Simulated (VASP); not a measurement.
A cell of MgS (rock salt) near equilibrium:

```xyz
2
Lattice="0.0000 2.6116 2.6116 2.6116 0.0000 2.6116 2.6116 2.6116 0.0000" Properties=species:S:1:pos:R:3 pbc="T T T"
Mg     0.0000     0.0000     0.0000
S      2.6116     2.6116     2.6116
```

The numbers are results of PBE GGA, VASP's PBE PAW potentials (set 64) (plane waves; VASP), not measurements.

```json
[
 {"run": "as it is", "ΔE (meV/atom)": "0.0", "σxx": "-0.02", "σyy": "-0.02", "σzz": "-0.02", "largest shear component, with its sign (GPa)": "0.00", "largest force (eV/Å)": "0.000", "gap (eV)": "2.75"},
 {"run": "after one change", "ΔE (meV/atom)": "15.7", "σxx": "2.52", "σyy": "-0.19", "σzz": "-0.19", "largest shear component, with its sign (GPa)": "0.00", "largest force (eV/Å)": "0.447", "gap (eV)": "2.76"}
]
```
Stress is in GPa, positive when the cell is compressed; gaps are those on the k-mesh, and 0.00 means metallic.

**Question.** Which change was made?
(A) atom 2 (S) moved by -0.075 Å along x
(B) atom 1 (Mg) moved by -0.150 Å along x
(C) isotropic strain of -1.5 %
(D) uniaxial strain of +1.0 % along x

**Answer.** B, atom 1 (Mg) moved by -0.150 Å along x

The compound is MgS in the rock salt structure.
